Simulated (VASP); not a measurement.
Method: PBEsol GGA, VASP's PBE PAW potentials (set 64) (plane waves; VASP).

Input for VASP

**INCAR**
```
# general
SYSTEM =IrO2
PREC   =Accurate
ENCUT  =520
LREAL  =.FALSE.
LASPH  =.TRUE.

# electronic loop
EDIFF  =1E-6
NELM   =100
ALGO   =Normal
LMAXMIX=6

# smearing
ISMEAR =1
SIGMA  =0.1

# functional
GGA    =PS

# ions
IBRION =2
NSW    =60
ISIF   =3
EDIFFG =-0.02

# output
LWAVE  =.FALSE.
LCHARG =.FALSE.
```

### POSCAR
```
IrO2
1
    4.4861766342    -0.0000000000     0.0000000000
    0.0000000000     4.4861766342     0.0000000000
    0.0000000000     0.0000000000     3.1623835561
Ir O
2 4
Direct
  0.0000000000   0.0000000000   0.0000000000
  0.5000000000   0.5000000000   0.5000000000
  0.3086788686   0.3086788686   0.0000000000
  0.8086788686   0.1913211314   0.5000000000
  0.1913211314   0.8086788686   0.5000000000
  0.6913211314   0.6913211314   0.0000000000
```

KPOINTS:
```
Automatic mesh
0
Gamma
6 6 9
0 0 0
```

POTCAR, in this order: Ir O (PBE.64 set). Program: vasp_std.

What VASP printed:

File OSZICAR:
```
       N       E                     dE             d eps       ncg     rms          rms(c)
DAV:   1     0.470778325784E+03    0.47078E+03   -0.21738E+04  2500   0.168E+03
DAV:   2     0.675288693735E+01   -0.46403E+03   -0.45432E+03  2558   0.477E+02
DAV:   3    -0.506750704482E+02   -0.57428E+02   -0.56300E+02  3681   0.162E+02
DAV:   4    -0.528068832546E+02   -0.21318E+01   -0.21118E+01  3064   0.307E+01
DAV:   5    -0.528669455857E+02   -0.60062E-01   -0.59937E-01  3333   0.532E+00    0.513E+01
DAV:   6    -0.463308061640E+02    0.65361E+01   -0.45970E+01  3759   0.609E+01    0.227E+01
DAV:   7    -0.457053511941E+02    0.62545E+00   -0.58099E+00  3828   0.283E+01    0.151E+01
DAV:   8    -0.455656759616E+02    0.13968E+00   -0.58295E-01  3982   0.856E+00    0.847E-01
DAV:   9    -0.455619632346E+02    0.37127E-02   -0.29646E-02  3097   0.128E+00    0.448E-01
DAV:  10    -0.455600167420E+02    0.19465E-02   -0.69486E-03  3429   0.965E-01    0.141E-01
DAV:  11    -0.455598872017E+02    0.12954E-03   -0.13625E-03  3077   0.269E-01    0.493E-02
DAV:  12    -0.455598789556E+02    0.82461E-05   -0.89377E-05  3721   0.123E-01    0.237E-02
DAV:  13    -0.455598795062E+02   -0.55058E-06   -0.10270E-05  3018   0.243E-02    0.301E-03
DAV:  14    -0.455598794468E+02    0.59319E-07   -0.29874E-07  1774   0.483E-03
   1 F= -.45559879E+02 E0= -.45560183E+02  d E =-.455599E+02
```

**OUTCAR**
```
------------------------ aborting loop because EDIFF is reached ----------------------------------------
  FORCE on cell =-STRESS in cart. coord.  units (eV):
  Direction    XX          YY          ZZ          XY          YZ          ZX
  --------------------------------------------------------------------------------------
  Total       -0.0226598     -0.0226598      0.0787279      0.0000000      0.0000000      0.0000000
  in kB       -0.5704258     -0.5704258      1.9818554      0.0000000      0.0000000      0.0000000
  external PRESSURE =       0.2803346 kB  Pullay stress =       0.0000000 kB
  volume of cell :       63.65
      direct lattice vectors                 reciprocal lattice vectors
     4.486176634  0.000000000  0.000000000     0.222906961  0.000000000  0.000000000
     0.000000000  4.486176634  0.000000000     0.000000000  0.222906961  0.000000000
     0.000000000  0.000000000  3.162383556     0.000000000  0.000000000  0.316217177
  FREE ENERGIE OF THE ION-ELECTRON SYSTEM (eV)
  ---------------------------------------------------
  free  energy   TOTEN  =       -45.5598794468 eV

  energy  without entropy=      -45.5607906820  energy(sigma->0) =      -45.56018319

 reached required accuracy - stopping structural energy minimisation
```
(Selected blocks of OUTCAR.)

File OUTCAR:
```
 val. band max:        6.1424934100   @ k =   0.5000   0.3333   0.1111

 cond. band min:       6.1513666570   @ k =   0.3333   0.1667   0.4444


 Fermi energy:         6.1430194780

 k-point     1 :       0.0000    0.0000    0.0000
  band No.  band energies     occupation
      1     -15.1058      2.00000
      2     -13.8639      2.00000
      3     -12.7392      2.00000
      4     -12.7392      2.00000
      5      -3.8350      2.00000
      6      -3.5890      2.00000
      7      -1.9564      2.00000
      8      -1.9564      2.00000
      9      -1.8557      2.00000
     10       0.8966      2.00000
     11       1.1899      2.00000
     12       1.1899      2.00000
     13       2.5193      2.00000
     14       3.2193      2.00000
     15       3.2193      2.00000
     16       3.5206      2.00000
     17       3.6806      2.00000
     18       3.6806      2.00000
     19       3.7727      2.00000
     20       3.8394      2.00000
     21       3.9259      2.00000
     22       6.9030     -0.00000
     23       7.4271     -0.00000
     24      10.2927      0.00000
     25      10.3365      0.00000

 k-point     2 :       0.1667    0.0000    0.0000
  band No.  band energies     occupation
      1     -14.9948      2.00000
      2     -13.8518      2.00000
      3     -12.8857      2.00000
      4     -12.8075      2.00000
      5      -3.5501      2.00000
      6      -3.3723      2.00000
      7      -1.9337      2.00000
      8      -1.9210      2.00000
      9      -1.6624      2.00000
     10       0.7380      2.00000
     11       0.7980      2.00000
     12       0.8356      2.00000
     13       2.0290      2.00000
     14       2.4050      2.00000
     15       2.8879      2.00000
     16       3.7088      2.00000
     17       3.8370      2.00000
     18       3.9355      2.00000
     19       4.1517      2.00000
     20       4.2621      2.00000
     21       4.2936      2.00000
     22       7.1737     -0.00000
     23       7.4090     -0.00000
...
```

Unless said otherwise, spin-orbit coupling is left out, though it shifts the bands of the heavy elements here.

The compound is IrO2 in the rutile structure. It was relaxed first. The start is the result of an earlier pass.
